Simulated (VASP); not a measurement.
Output of a VASP run:

File OSZICAR:
```
       N       E                     dE             d eps       ncg     rms          rms(c)
DAV:   1     0.285870918209E+03    0.28587E+03   -0.17492E+04  3528   0.121E+03
DAV:   2    -0.133427781769E+02   -0.29921E+03   -0.28796E+03  3180   0.360E+02
DAV:   3    -0.304840722316E+02   -0.17141E+02   -0.16676E+02  3676   0.918E+01
DAV:   4    -0.308731373540E+02   -0.38907E+00   -0.38754E+00  3422   0.129E+01
DAV:   5    -0.308781757782E+02   -0.50384E-02   -0.50370E-02  3546   0.175E+00    0.163E+01
DAV:   6    -0.320397407775E+02   -0.11616E+01   -0.38655E+01  3294   0.617E+01    0.235E+01
DAV:   7    -0.279022157185E+02    0.41375E+01   -0.16276E+01  3234   0.439E+01    0.584E+00
DAV:   8    -0.280650574664E+02   -0.16284E+00   -0.11090E+00  3302   0.582E+00    0.322E+00
DAV:   9    -0.280598509102E+02    0.52066E-02   -0.23908E-01  3356   0.412E+00    0.164E+00
DAV:  10    -0.280658699212E+02   -0.60190E-02   -0.35163E-02  3278   0.117E+00    0.102E+00
DAV:  11    -0.280698297631E+02   -0.39598E-02   -0.13662E-02  3456   0.102E+00    0.287E-01
DAV:  12    -0.280701413580E+02   -0.31159E-03   -0.17169E-03  3496   0.296E-01    0.762E-02
DAV:  13    -0.280701551806E+02   -0.13823E-04   -0.16652E-04  3456   0.875E-02    0.372E-02
DAV:  14    -0.280701696004E+02   -0.14420E-04   -0.46302E-05  3424   0.549E-02    0.125E-02
DAV:  15    -0.280701697657E+02   -0.16527E-06   -0.29534E-06  2978   0.108E-02
   1 F= -.28070170E+02 E0= -.28070156E+02  d E =-.422814E-04  mag=     6.8384
```

**OUTCAR**
```
------------------------ aborting loop because EDIFF is reached ----------------------------------------
  FORCE on cell =-STRESS in cart. coord.  units (eV):
  Direction    XX          YY          ZZ          XY          YZ          ZX
  --------------------------------------------------------------------------------------
  Total       -2.7062302     -2.7062289     -3.6426773      0.0000000      0.0000000      0.0000000
  in kB      -59.8113418    -59.8113130    -80.5080864      0.0000000      0.0000000      0.0000000
  external PRESSURE =     -66.7102471 kB  Pullay stress =       0.0000000 kB
  volume of cell :       72.49
      direct lattice vectors                 reciprocal lattice vectors
     1.897200000 -3.286046000  0.000000000     0.263546279 -0.152158552  0.000000000
     1.897200000  3.286046000  0.000000000     0.263546279  0.152158552  0.000000000
     0.000000000  0.000000000  5.814000000     0.000000000  0.000000000  0.171998624
 POSITION                                       TOTAL-FORCE (eV/Angst)
 -----------------------------------------------------------------------------------
      0.00000      0.00000      2.90700         0.000000      0.000000      0.000000
      0.00000      0.00000      0.00000         0.000000      0.000000      0.000000
      1.89720      1.09535      1.45350        -0.000000      0.000000      0.000000
      1.89720     -1.09535      4.36050         0.000000     -0.000000      0.000000
 -----------------------------------------------------------------------------------
    total drift:                                0.000000      0.000000      0.000000
  FREE ENERGIE OF THE ION-ELECTRON SYSTEM (eV)
  ---------------------------------------------------
  free  energy   TOTEN  =       -28.0701697657 eV

  energy  without entropy=      -28.0701274843  energy(sigma->0) =      -28.07015567

 total charge

# of ion       s       p       d       tot
------------------------------------------
    1        0.269   6.217   5.002  11.488
    2        0.269   6.217   5.002  11.488
    3        1.235   1.482   0.039   2.756
    4        1.235   1.482   0.039   2.756
--------------------------------------------------
tot          3.007  15.397  10.084  28.488

 magnetization (x)

# of ion       s       p       d       tot
------------------------------------------
    1        0.039   0.027   3.394   3.460
    2        0.039   0.027   3.394   3.460
    3        0.016  -0.152   0.008  -0.128
    4        0.016  -0.152   0.008  -0.128
--------------------------------------------------
tot          0.111  -0.251   6.804   6.664
```
(Selected blocks of OUTCAR.)

### POSCAR
```
MnAs
1
    1.8972000000    -3.2860460000     0.0000000000
    1.8972000000     3.2860460000     0.0000000000
    0.0000000000     0.0000000000     5.8140000000
Mn As
2 2
Direct
  0.0000000000   0.0000000000   0.5000000000
  0.0000000000   0.0000000000   0.0000000000
  0.3333330000   0.6666670000   0.2500000000
  0.6666670000   0.3333330000   0.7500000000
```

Problem. Write an INCAR and KPOINTS that could have produced this output.

Solution. One answer among several that fit: the input of the run itself, PBE GGA, plane waves, VASP's PBE PAW potentials (set 64).

### KPOINTS
```
Automatic mesh
0
Gamma
8 8 5
0 0 0
```

### INCAR
```
PREC = Accurate
LREAL = F   # projection in real space or not
LASPH = T   # aspherical one-centre terms
ENCUT = 400   # plane-wave cut-off (eV)
LCHARG = F
LWAVE = F
LMAXMIX = 4   # l cut-off of mixed one-centre charges
SYSTEM = MnAs
ALGO = Normal   # blocked Davidson
ISIF = 2
MAGMOM = 2*3.6 2*0.0
EDIFF = 1E-6
ISPIN = 2   # spin-polarised
GGA = PE
ISMEAR = 1   # Methfessel-Paxton
LORBIT = 10
NELM = 100   # most electronic steps
SIGMA = 0.1   # width (eV)
```

POTCAR, in this order: Mn_pv As (PBE.64 set). Program: vasp_std.

The moments were started parallel, and other spin orders were not tried in this run.

The compound is MnAs in the NiAs type structure. The cell was not relaxed at this level.
